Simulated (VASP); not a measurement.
Output of a VASP run:

### OSZICAR
```
       N       E                     dE             d eps       ncg     rms          rms(c)
DAV:   1     0.799011293532E+02    0.79901E+02   -0.83066E+03  1848   0.133E+03
DAV:   2    -0.214838875310E+02   -0.10139E+03   -0.97261E+02  2095   0.323E+02
DAV:   3    -0.245505063826E+02   -0.30666E+01   -0.30001E+01  2347   0.504E+01
DAV:   4    -0.245939651417E+02   -0.43459E-01   -0.43115E-01  2142   0.567E+00
DAV:   5    -0.245948667864E+02   -0.90164E-03   -0.89365E-03  2383   0.578E-01    0.250E+01
DAV:   6    -0.212725533292E+02    0.33223E+01   -0.15449E+01  2018   0.315E+01    0.967E+00
DAV:   7    -0.212301892670E+02    0.42364E-01   -0.29799E-01  2037   0.510E+00    0.579E+00
DAV:   8    -0.212093729756E+02    0.20816E-01   -0.63010E-02  2005   0.247E+00    0.382E-01
DAV:   9    -0.212082196566E+02    0.11533E-02   -0.10803E-02  2088   0.691E-01    0.188E-01
DAV:  10    -0.212080017434E+02    0.21791E-03   -0.16004E-03  2087   0.378E-01    0.280E-02
DAV:  11    -0.212079966184E+02    0.51250E-05   -0.45524E-05  2174   0.801E-02    0.197E-02
DAV:  12    -0.212079932771E+02    0.33413E-05   -0.74192E-06  2100   0.287E-02    0.719E-03
DAV:  13    -0.212079929978E+02    0.27929E-06   -0.26251E-07  1002   0.636E-03
   1 F= -.21207993E+02 E0= -.21207836E+02  d E =-.212080E+02
       N       E                     dE             d eps       ncg     rms          rms(c)
DAV:   1    -0.215684430364E+02   -0.36045E+00   -0.14767E+01  1866   0.554E+01    0.693E+00
DAV:   2    -0.212342559684E+02    0.33419E+00   -0.56996E-01  1887   0.920E+00    0.252E+00
DAV:   3    -0.211587066548E+02    0.75549E-01   -0.15179E-01  2019   0.388E+00    0.572E-01
DAV:   4    -0.211526975499E+02    0.60091E-02   -0.20001E-02  2134   0.170E+00    0.327E-01
DAV:   5    -0.211531318174E+02   -0.43427E-03   -0.12661E-03  2286   0.367E-01    0.576E-02
DAV:   6    -0.211530962253E+02    0.35592E-04   -0.19080E-04  2145   0.929E-02    0.279E-02
DAV:   7    -0.211530959084E+02    0.31693E-06   -0.55160E-06  2078   0.245E-02
   2 F= -.21153096E+02 E0= -.21152967E+02  d E =0.548971E-01
       N       E                     dE             d eps       ncg     rms          rms(c)
DAV:   1    -0.214160459885E+02   -0.26295E+00   -0.66764E+00  1866   0.356E+01    0.484E+00
DAV:   2    -0.212627579621E+02    0.15329E+00   -0.23022E-01  1878   0.623E+00    0.179E+00
DAV:   3    -0.212232484778E+02    0.39509E-01   -0.83497E-02  1968   0.333E+00    0.283E-01
DAV:   4    -0.212221153309E+02    0.11331E-02   -0.45229E-03  2237   0.780E-01    0.258E-01
DAV:   5    -0.212223046091E+02   -0.18928E-03   -0.40568E-04  2129   0.205E-01    0.273E-02
DAV:   6    -0.212223070621E+02   -0.24530E-05   -0.15613E-05  2202   0.437E-02    0.146E-02
DAV:   7    -0.212223059187E+02    0.11434E-05   -0.62471E-07  1146   0.953E-03    0.113E-03
DAV:   8    -0.212223059585E+02   -0.39786E-07   -0.75006E-08  1002   0.332E-03
   3 F= -.21222306E+02 E0= -.21222155E+02  d E =-.143130E-01
```

### OUTCAR
```
------------------------ aborting loop because EDIFF is reached ----------------------------------------
  FORCE on cell =-STRESS in cart. coord.  units (eV):
  Direction    XX          YY          ZZ          XY          YZ          ZX
  --------------------------------------------------------------------------------------
  Total       -0.0194539     -0.0194539     -0.0194539     -0.0000000      0.0000000      0.0000000
  in kB       -1.3697263     -1.3697263     -1.3697263     -0.0000000      0.0000000      0.0000000
  external PRESSURE =      -1.3697263 kB  Pullay stress =       0.0000000 kB
  volume of cell :       22.76
      direct lattice vectors                 reciprocal lattice vectors
     0.000000000  2.249146239  2.249146239    -0.222306576  0.222306576  0.222306576
     2.249146239 -0.000000000  2.249146239     0.222306576 -0.222306576  0.222306576
     2.249146239  2.249146239 -0.000000000     0.222306576  0.222306576 -0.222306576
  FREE ENERGIE OF THE ION-ELECTRON SYSTEM (eV)
  ---------------------------------------------------
  free  energy   TOTEN  =       -21.2223059585 eV

  energy  without entropy=      -21.2218525888  energy(sigma->0) =      -21.22215484

 reached required accuracy - stopping structural energy minimisation
```
(Selected blocks of OUTCAR.)

**POSCAR**
```
TaC
1
    0.0000000000     2.2300000000     2.2300000000
    2.2300000000     0.0000000000     2.2300000000
    2.2300000000     2.2300000000     0.0000000000
Ta C
1 1
Direct
  0.0000000000   0.0000000000   0.0000000000
  0.5000000000   0.5000000000   0.5000000000
```

### Question
Write an INCAR and KPOINTS that could have produced this output.

### Answer
Several could match; the one computed here: the input of the run itself, RPBE GGA, plane waves, VASP's PBE PAW potentials (set 64).

### INCAR
```
ALGO = Normal
EDIFF = 1E-6
EDIFFG = -0.01
ENCUT = 520
GGA = RP
IBRION = 2
ISIF = 3
ISMEAR = 1
LASPH = T
LCHARG = F
LMAXMIX = 6
LREAL = F
LWAVE = F
NELM = 100
NSW = 60
PREC = Accurate
SIGMA = 0.1
SYSTEM = TaC
```

KPOINTS:
```
Automatic
0
Gamma
13 13 13
```

POTCAR, in this order: Ta_pv C (PBE.64 set). Program: vasp_std.

Energy and stress use the plane-wave basis of the starting cell.

The compound is TaC in the rock salt structure. This run relaxes it. Symmetry was kept, so distortions that lower it aren't found. The electron count is odd and the run is not spin-polarised, which forces a metal.
